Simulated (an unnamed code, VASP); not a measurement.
**Two plane-wave programs on MoSeS**

File INCAR:

```
SYSTEM = MoSeS
PREC     = Accurate       ! precision mode
ENCUT    = 520            ! plane-wave cutoff, eV
EDIFF    = 1E-6           ! SCF threshold, eV
ISMEAR   = 0              ! smearing method
SIGMA    = 0.04           ! smearing width, eV
LREAL    = .FALSE.        ! projectors in reciprocal space
LASPH    = .TRUE.         ! aspherical terms in the spheres
NELM     = 100            ! most SCF steps
ALGO     = Normal         ! electronic algorithm
ISIF     = 2              ! what is computed and relaxed
LWAVE    = .FALSE.        ! write WAVECAR
LCHARG   = .TRUE.         ! write CHGCAR
LDIPOL   = .TRUE.       
IDIPOL   = 3            
DIPOL    = 0.5 0.5 0.624
GGA      = PS             ! functional
IVDW     = 12             ! dispersion correction
LELF     = .TRUE.         ! ELF
LVHAR    = .TRUE.       
LVACPOTAV= .TRUE.       
NBANDS   = 20             ! bands
```

File KPOINTS:

```
Automatic mesh
0
G
  12 12 1
  0 0 0
```

File POSCAR:

```
MoSeS
1.0
    3.1496203250      0.0000000000      0.0000000000
   -1.5748101625      2.7276512137      0.0000000000
    0.0000000000      0.0000000000     24.5400000000
Se Mo S
1 1 1
Direct
    0.0000000000      0.0000000000      0.5569103217
    0.3333333333      0.6666666667      0.6265571082
    0.0000000000      0.0000000000      0.6893389144
```

Input for the unnamed code:

```yaml
crystal:
  lattice:
    - [3.149620325, 0.0, 0.0]
    - [-1.5748101625, 2.7276512137, 0.0]
    - [0.0, 0.0, 24.54]
  atoms:
    - { symbol: Se, position: [0.0, 0.0, 0.5569103217] }
    - { symbol: Mo, position: [0.3333333333, 0.6666666667, 0.6265571082] }
    - { symbol: S, position: [0.0, 0.0, 0.6893389144] }
basis:
  ecutwfc: 420
kpoints:
  mp_grid: { grid: [12, 12, 1] }
hamiltonian:
  xc: pbesol
  dispersion: d3bj
scf:
  occupations: { method: gaussian, width: 0.04 }
  n_extra_bands: 7
  max_iter: 160
output:
  forces: true
  eigenvalues: true
  write_density: true
  write_potential: true
  elf: true
  volumetric_format: npy
efield:
  axis: 3
  dipole_correction: true
```

Alike in both runs: task single point; functional PBEsol; dispersion D3(BJ); k mesh 12 × 12 × 1; occupations gaussian, width 0.04 eV; no spin polarisation.

```csv
,VASP,unnamed code
version,VASP 6.6.1,unnamed code
potentials or method,"VASP PAW PBE potentials, release 64 (Se, Mo_sv, S)","scalar-relativistic, plane waves, PAW"
plane-wave cutoff (eV),520,420
valence electrons in the cell,26,36
```

```tsv
	VASP	unnamed code	unnamed code less VASP
gap on the k mesh at the Fermi level (eV)	1.69	1.69	-0.003
least direct gap on the mesh (eV)	1.90	1.89	-0.003
rms of the force components (eV/Å)	0.061	0.038	-0.0226
```

Atom by atom the forces differ by 0.023 eV/Å (rms over components). The two sets of potentials don't hold the same shells in valence. The unnamed code warned: «xc_potential_rough_in_thin_density».

Caveats: the PAW data sets were made with another functional, which shifts forces and pressure a little (VASP).

How long it took:

- unnamed code: 3.3 s of wall time on 2 threads of an AMD EPYC 9R45 (Zen 5), started by `dft run input.yaml --threads 2 --pin off --max-ram 5120MiB --backend cpu --events-out ev --progress --plain --runs-dir out`.

Each run was timed once on a host shared with other jobs, which can slow it. A run may also have computed things that aren't shown. The unnamed code was a development build. These times show the scale of the cost.
